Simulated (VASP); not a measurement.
Computed with HSE06 screened hybrid, VASP's PBE PAW potentials (set 64) (plane waves; VASP).

A VASP calculation is set up with these files.

File POSCAR:
```
Ga32As31Sb
1
   11.5222104212     0.0000000000     0.0000000000
    0.0000000000    11.5222104212     0.0000000000
    0.0000000000     0.0000000000    11.5222104212
Ga As Sb
32 31 1
Direct
  0.5002198746   0.9993075973   0.9995329219
  0.7497335700   0.2500989973   0.9997811151
  0.7498061499   0.9995803070   0.2500817288
  0.9999469918   0.0000355319   0.0000120986
  0.2495335561   0.2503404832   0.9996291792
  0.5000057336   0.4995887080   0.9999000735
  0.7498069426   0.7507214486   0.9993875365
  0.2489381190   0.9989284760   0.2499008243
  0.4940184517   0.2437394926   0.2450951819
  0.7557237074   0.5057095736   0.2444458421
  0.5002025779   0.9990698817   0.5001452286
  0.7567647179   0.2435799726   0.5071928982
  0.7499391277   0.9989507156   0.7510740170
  0.0007143469   0.4998338431   0.9994120222
  0.2500329000   0.7499523040   0.0000246056
  0.0004256843   0.2501263068   0.2501984678
  0.2498222364   0.4997651363   0.2500771464
  0.5001018323   0.7502250421   0.2503458210
  0.0008168784   0.9990457725   0.4998026096
  0.2489388111   0.2500146732   0.4999946380
  0.4933977819   0.5060021131   0.5073880132
  0.7498918512   0.7504941863   0.4998088834
  0.2500426440   0.9999988322   0.7499883804
  0.5001993997   0.2498586173   0.7510175886
  0.7498671186   0.4999734180   0.7508402203
  0.0008096072   0.7507598088   0.2501729757
  0.0006328393   0.4999833284   0.4997886085
  0.2492816734   0.7507148490   0.4996920122
  0.0010540317   0.2500680171   0.7512930690
  0.2487817607   0.5000918959   0.7512796605
  0.5001103906   0.7509359657   0.7511950686
  0.9999758670   0.7500132119   0.7499433528
  0.6250698544   0.1235468618   0.1237095596
  0.8764863318   0.3747823111   0.1235589960
  0.8767637695   0.1231921187   0.3748748834
  0.1249792329   0.1250400875   0.1249503090
  0.3737338903   0.3749166319   0.1238928387
  0.6247839465   0.6264644714   0.1234949146
  0.8750238635   0.8749885455   0.1250250840
  0.3728109155   0.1226980373   0.3756013984
  0.8766744004   0.6266568399   0.3751916858
  0.6247715605   0.1229151583   0.6271417040
  0.8773035827   0.3754010001   0.6273620318
  0.8749340577   0.1249700151   0.8751277540
  0.1250635748   0.6249615792   0.1250471101
  0.3750388646   0.8748641383   0.1250355250
  0.1249933793   0.3750866379   0.3748827980
  0.3734513410   0.6264102011   0.3750322741
  0.6250312155   0.8749386403   0.3749525805
  0.1247981041   0.1248267772   0.6251655380
  0.3726110973   0.3744538996   0.6275133602
  0.6252393503   0.6270124648   0.6271168907
  0.8750035052   0.8749768619   0.6250228984
  0.3749242611   0.1248723901   0.8752561547
  0.6249860744   0.3750035867   0.8751984262
  0.8750874516   0.6250791954   0.8751398385
  0.1249646290   0.8748627611   0.3750587558
  0.1250357334   0.6251085089   0.6250071703
  0.3749206107   0.8748040617   0.6251597842
  0.1250492024   0.3749910456   0.8754519070
  0.3750098302   0.6249327334   0.8751862296
  0.6249874967   0.8750230953   0.8753215425
  0.1250025631   0.8750105710   0.8749890517
  0.6251441348   0.3748492649   0.3763712157
```

INCAR:
```
SYSTEM = Ga32As31Sb
PREC = Normal
ENCUT = 400
EDIFF = 1E-5
NELM = 50
ALGO = Normal
LREAL = Auto
LASPH = .TRUE.
ISMEAR = 0
SIGMA = 0.05
GGA = PE
LMAXMIX = 4
LWAVE = .FALSE.
LCHARG = .FALSE.
NELMIN = 4
ISYM = 0
NELECT = 257.0
ISPIN = 2
NUPDOWN = 1
MAGMOM = 64*0.0156
LORBIT = 10
HFSCREEN = 0.2
AEXX = 0.25
LHFCALC = .TRUE.
PRECFOCK = Fast
ISIF = 0
```

### KPOINTS
```
Automatic mesh
0
Gamma
1 1 1
0 0 0
```

POTCAR, in this order: Ga As Sb (PBE.64 set). Program: vasp_gam. Read from the step before: WAVECAR.

Output of the run:

### OSZICAR
```
       N       E                     dE             d eps       ncg     rms          rms(c)
DAV:   1    -0.308189686801E+03   -0.30819E+03   -0.23921E+01   644   0.130E+01    0.216E+01
DAV:   2    -0.308330344219E+03   -0.14066E+00   -0.60654E-01   726   0.132E+00    0.160E+01
DAV:   3    -0.308278764236E+03    0.51580E-01   -0.30943E-02   726   0.320E-01    0.995E+00
DAV:   4    -0.308259221471E+03    0.19543E-01   -0.13103E-02   735   0.190E-01    0.595E+00
DAV:   5    -0.308253005339E+03    0.62161E-02   -0.40479E-03   743   0.103E-01    0.351E+00
DAV:   6    -0.308250868379E+03    0.21370E-02   -0.92468E-04   728   0.551E-02    0.206E+00
DAV:   7    -0.308250131153E+03    0.73723E-03   -0.28300E-04   688   0.330E-02    0.121E+00
DAV:   8    -0.308249898044E+03    0.23311E-03   -0.10440E-04   703   0.206E-02    0.703E-01
DAV:   9    -0.308249833324E+03    0.64720E-04   -0.34780E-05   551   0.123E-02    0.411E-01
DAV:  10    -0.308249820164E+03    0.13160E-04   -0.12286E-05   391   0.773E-03    0.240E-01
DAV:  11    -0.308249820981E+03   -0.81677E-06   -0.50169E-06   390   0.476E-03
   1 F= -.30824982E+03 E0= -.30824982E+03  d E =-.112381E-10  mag=     1.0000
```

**OUTCAR**
```
------------------------ aborting loop because EDIFF is reached ----------------------------------------
  volume of cell :     1529.70
      direct lattice vectors                 reciprocal lattice vectors
    11.522210421  0.000000000  0.000000000     0.086788903  0.000000000  0.000000000
     0.000000000 11.522210421  0.000000000     0.000000000  0.086788903  0.000000000
     0.000000000  0.000000000 11.522210421     0.000000000  0.000000000  0.086788903
  FREE ENERGIE OF THE ION-ELECTRON SYSTEM (eV)
  ---------------------------------------------------
  free  energy   TOTEN  =      -308.2498209808 eV

  energy  without entropy=     -308.2498209808  energy(sigma->0) =     -308.24982098

  exchange ACFDT corr.  =         0.00000000  see jH, gK, PRB 81, 115126

 total charge

# of ion       s       p       d       tot
------------------------------------------
    1        1.095   1.195   0.139   2.428
    2        1.100   1.182   0.136   2.418
    3        1.100   1.182   0.136   2.418
    4        1.098   1.184   0.137   2.418
    5        1.095   1.195   0.139   2.428
    6        1.100   1.182   0.136   2.418
    7        1.095   1.195   0.139   2.428
    8        1.095   1.195   0.139   2.429
    9        1.100   1.224   0.135   2.459
   10        1.100   1.225   0.135   2.460
   11        1.100   1.182   0.136   2.418
   12        1.100   1.223   0.135   2.458
   13        1.095   1.196   0.139   2.430
   14        1.094   1.195   0.139   2.428
   15        1.098   1.184   0.137   2.419
   16        1.100   1.182   0.136   2.418
   17        1.100   1.182   0.136   2.419
   18        1.100   1.182   0.136   2.418
   19        1.095   1.196   0.139   2.429
   20        1.100   1.181   0.136   2.417
   21        1.100   1.223   0.135   2.458
   22        1.100   1.182   0.136   2.418
   23        1.098   1.184   0.137   2.418
   24        1.100   1.182   0.136   2.418
   25        1.100   1.181   0.136   2.417
   26        1.095   1.195   0.139   2.428
   27        1.100   1.182   0.136   2.418
   28        1.095   1.195   0.139   2.429
   29        1.095   1.196   0.139   2.430
   30        1.095   1.196   0.139   2.430
   31        1.095   1.196   0.139   2.429
   32        1.098   1.184   0.137   2.418
   33        1.220   1.628   0.026   2.873
   34        1.220   1.627   0.026   2.873
   35        1.220   1.627   0.026   2.873
   36        1.220   1.624   0.025   2.869
   37        1.220   1.628   0.026   2.874
   38        1.220   1.627   0.026   2.873
   39        1.220   1.623   0.025   2.869
   40        1.220   1.627   0.026   2.872
   41        1.220   1.628   0.026   2.873
   42        1.220   1.627   0.026   2.873
   43        1.220   1.627   0.026   2.873
   44        1.220   1.624   0.025   2.869
   45        1.220   1.623   0.025   2.869
   46        1.220   1.624   0.025   2.869
   47        1.223   1.625   0.026   2.874
   48        1.220   1.627   0.026   2.873
   49        1.223   1.625   0.026   2.874
   50        1.220   1.624   0.025   2.870
   51        1.220   1.627   0.026   2.872
   52        1.220   1.627   0.026   2.873
   53        1.220   1.624   0.025   2.869
   54        1.220   1.624   0.025   2.869
   55        1.223   1.625   0.026   2.874
   56        1.220   1.624   0.025   2.869
   57        1.216   1.637   0.026   2.879
   58        1.220   1.624   0.025   2.869
   59        1.220   1.624   0.025   2.870
   60        1.216   1.637   0.026   2.879
   61        1.220   1.624   0.025   2.869
   62        1.216   1.637   0.026   2.879
   63        1.223   1.621   0.025   2.869
   64        1.125   1.632   0.028   2.785
--------------------------------------------------
tot         74.066  90.208   5.213 169.487

 magnetization (x)

# of ion       s       p       d       tot
------------------------------------------
    1        0.013   0.001  -0.000   0.013
    2        0.021   0.001  -0.000   0.022
    3        0.021   0.001  -0.000   0.022
    4        0.019   0.001  -0.000   0.019
    5        0.013   0.001  -0.000   0.013
    6        0.021   0.001  -0.000   0.022
    7        0.013   0.001  -0.000   0.013
    8        0.012   0.000  -0.000   0.013
    9        0.012   0.001  -0.000   0.013
   10        0.012   0.001  -0.000   0.013
   11        0.021   0.001  -0.000   0.022
   12        0.012   0.001  -0.000   0.013
   13        0.012   0.000  -0.000   0.013
   14        0.013   0.001  -0.000   0.013
   15        0.019   0.001  -0.000   0.019
   16        0.021   0.001  -0.000   0.022
   17        0.021   0.001  -0.000   0.022
   18        0.021   0.001  -0.000   0.022
   19        0.013   0.001  -0.000   0.013
   20        0.021   0.001  -0.000   0.022
   21        0.012   0.001  -0.000   0.013
...
```
(Selected blocks of OUTCAR.)

The cell is charged, with a uniform compensating background. The supercell is sampled at Γ alone, which is coarse: total energies, pressure and levels can be off, energies of defects by several tenths of an eV.

The cell is a supercell with a defect, built from GaAs (zinc blende): Sb_As, charge -1. Sb has as many valence electrons as As, and the extra electron isn't bound at Sb: its moment is spread over the whole cell, as for an electron in the host's conduction band. So this isn't a localized charge state of the defect. The cell's shape comes from a PBE relaxation.
